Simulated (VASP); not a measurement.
Computed with PBE GGA, VASP's PBE PAW potentials (set 64) (plane waves; VASP).

Input for VASP

POSCAR:
```
Al3Sc
1
    4.1000000000     0.0000000000     0.0000000000
    0.0000000000     4.1000000000     0.0000000000
    0.0000000000     0.0000000000     4.1000000000
Sc Al
1 3
Direct
  0.0000000000   0.0000000000   0.0000000000
  0.0000000000   0.5000000000   0.5000000000
  0.5000000000   0.0000000000   0.5000000000
  0.5000000000   0.5000000000   0.0000000000
```

### INCAR
```
ALGO=Normal
EDIFF=1E-6
EDIFFG=-0.02
ENCUT=520
GGA=PE
IBRION=2
ISIF=3
ISMEAR=1
LASPH=.True.
LCHARG=.False.
LMAXMIX=4
LREAL=.False.
LWAVE=.False.
NELM=100
NSW=60
PREC=Accurate
SIGMA=0.1
SYSTEM=Al3Sc
```

KPOINTS:
```
Automatic mesh
0
Gamma
7 7 7
0 0 0
```

POTCAR, in this order: Sc_sv Al (PBE.64 set). Program: vasp_std.

Output of the run:

File OUTCAR:
```
 ion  position               nearest neighbor table
   1  0.000  0.000  0.000-   2 2.90   3 2.90   4 2.90   2 2.90   3 2.90   2 2.90   4 2.90   2 2.90
                             3 2.90   4 2.90   3 2.90   4 2.90
   2  0.000  0.500  0.500-   1 2.90   3 2.90   4 2.90   1 2.90   4 2.90   1 2.90   3 2.90   1 2.90
                             3 2.90   4 2.90   4 2.90   3 2.90
   3  0.500  0.000  0.500-   1 2.90   2 2.90   4 2.90   1 2.90   4 2.90   2 2.90   4 2.90   4 2.90
                             1 2.90   2 2.90   1 2.90   2 2.90
   4  0.500  0.500  0.000-   1 2.90   2 2.90   3 2.90   2 2.90   3 2.90   1 2.90   3 2.90   3 2.90
                             1 2.90   2 2.90   2 2.90   1 2.90
  LATTYP: Found a simple cubic cell.
 ALAT       =     4.1000000000
 Subroutine PRICEL returns:
 Original cell was already a primitive cell.
 Subroutine GETGRP returns: Found 48 space group operations
The static configuration has the point symmetry O_h .
The dynamic configuration has the point symmetry O_h .
 Subroutine INISYM returns: Found 48 space group operations
 Subroutine IBZKPT returns following result:
 Found     20 irreducible k-points:

 Following reciprocal coordinates:
            Coordinates               Weight
  0.000000  0.000000  0.000000      1.000000
  0.142857  0.000000  0.000000      6.000000
  0.285714  0.000000  0.000000      6.000000
  0.428571  0.000000  0.000000      6.000000
  0.142857  0.142857  0.000000     12.000000
  0.285714  0.142857  0.000000     24.000000
  0.428571  0.142857  0.000000     24.000000
  0.285714  0.285714  0.000000     12.000000
  0.428571  0.285714  0.000000     24.000000
  0.428571  0.428571  0.000000     12.000000
  0.142857  0.142857  0.142857      8.000000
  0.285714  0.142857  0.142857     24.000000
  0.428571  0.142857  0.142857     24.000000
  0.285714  0.285714  0.142857     24.000000
  0.428571  0.285714  0.142857     48.000000
  0.428571  0.428571  0.142857     24.000000
  0.285714  0.285714  0.285714      8.000000
  0.428571  0.285714  0.285714     24.000000
...
```

File OSZICAR:
```
       N       E                     dE             d eps       ncg     rms          rms(c)
DAV:   1     0.119671481028E+03    0.11967E+03   -0.82960E+03   560   0.128E+03
DAV:   2    -0.120057929638E+02   -0.13168E+03   -0.12985E+03   560   0.373E+02
DAV:   3    -0.201897904508E+02   -0.81840E+01   -0.76262E+01   906   0.748E+01
DAV:   4    -0.203143932633E+02   -0.12460E+00   -0.12431E+00   820   0.918E+00
DAV:   5    -0.203161567513E+02   -0.17635E-02   -0.17632E-02   804   0.112E+00    0.877E+00
DAV:   6    -0.193686466556E+02    0.94751E+00   -0.48888E+00   928   0.257E+01    0.310E+00
DAV:   7    -0.193212091840E+02    0.47437E-01   -0.96342E-02   680   0.280E+00    0.180E+00
DAV:   8    -0.192978475309E+02    0.23362E-01   -0.37729E-02   878   0.178E+00    0.231E-01
DAV:   9    -0.192975347377E+02    0.31279E-03   -0.27754E-03   740   0.536E-01    0.977E-02
DAV:  10    -0.192974861974E+02    0.48540E-04   -0.16467E-04   894   0.131E-01    0.643E-02
DAV:  11    -0.192974842204E+02    0.19770E-05   -0.31462E-05   832   0.412E-02    0.402E-02
DAV:  12    -0.192974783903E+02    0.58301E-05   -0.32778E-05   918   0.660E-02    0.479E-03
DAV:  13    -0.192974783174E+02    0.72935E-07   -0.17254E-06   502   0.165E-02
   1 F= -.19297478E+02 E0= -.19296998E+02  d E =-.192975E+02
       N       E                     dE             d eps       ncg     rms          rms(c)
DAV:   1    -0.193011414345E+02   -0.36630E-02   -0.92859E-02   692   0.476E+00    0.461E-01
DAV:   2    -0.192980866141E+02    0.30548E-02   -0.23657E-02   864   0.204E+00    0.902E-02
DAV:   3    -0.192978005955E+02    0.28602E-03   -0.11111E-03   912   0.283E-01    0.572E-02
DAV:   4    -0.192977219922E+02    0.78603E-04   -0.20568E-04   738   0.160E-01    0.219E-02
DAV:   5    -0.192977177526E+02    0.42396E-05   -0.10956E-05   724   0.339E-02    0.403E-03
DAV:   6    -0.192977172831E+02    0.46947E-06   -0.11111E-06   394   0.968E-03
   2 F= -.19297717E+02 E0= -.19297239E+02  d E =-.238966E-03
```

File OUTCAR:
```
------------------------ aborting loop because EDIFF is reached ----------------------------------------
  FORCE on cell =-STRESS in cart. coord.  units (eV):
  Direction    XX          YY          ZZ          XY          YZ          ZX
  --------------------------------------------------------------------------------------
  Total       -0.0496354     -0.0496354     -0.0496354      0.0000000      0.0000000      0.0000000
  in kB       -1.1479376     -1.1479376     -1.1479376      0.0000000      0.0000000      0.0000000
  external PRESSURE =      -1.1479376 kB  Pullay stress =       0.0000000 kB
  volume of cell :       69.28
      direct lattice vectors                 reciprocal lattice vectors
     4.107029812 -0.000000000 -0.000000000     0.243484963  0.000000000  0.000000000
     0.000000000  4.107029812 -0.000000000     0.000000000  0.243484963  0.000000000
     0.000000000 -0.000000000  4.107029812     0.000000000  0.000000000  0.243484963
 POSITION                                       TOTAL-FORCE (eV/Angst)
 -----------------------------------------------------------------------------------
      0.00000      0.00000      0.00000         0.000000      0.000000      0.000000
      0.00000      2.05351      2.05351         0.000000     -0.000000      0.000000
      2.05351     -0.00000      2.05351         0.000000      0.000000      0.000000
      2.05351      2.05351     -0.00000         0.000000     -0.000000      0.000000
 -----------------------------------------------------------------------------------
    total drift:                               -0.000000     -0.000000      0.000000
  FREE ENERGIE OF THE ION-ELECTRON SYSTEM (eV)
  ---------------------------------------------------
  free  energy   TOTEN  =       -19.2977172831 eV

  energy  without entropy=      -19.2962827291  energy(sigma->0) =      -19.29723910

 reached required accuracy - stopping structural energy minimisation
```
(Selected blocks of OUTCAR.)

**CONTCAR**
```
Al3Sc
   1.00000000000000
     4.1070298119291770   -0.0000000000000000   -0.0000000000000000
     0.0000000000000000    4.1070298119291770   -0.0000000000000000
     0.0000000000000000   -0.0000000000000000    4.1070298119291770
  Sc              Al
     1     3
Direct
     0.0000000000000000    0.0000000000000000    0.0000000000000000
     0.0000000000000000    0.5000000000000000    0.5000000000000000
     0.5000000000000000    0.0000000000000000    0.5000000000000000
     0.5000000000000000    0.5000000000000000    0.0000000000000000
```

The compound is Al3Sc in the L1_2 structure. This run relaxes it. Symmetry was kept, so distortions that lower it aren't found. The start is an unrelaxed cubic cell with a = 4.1 Å.
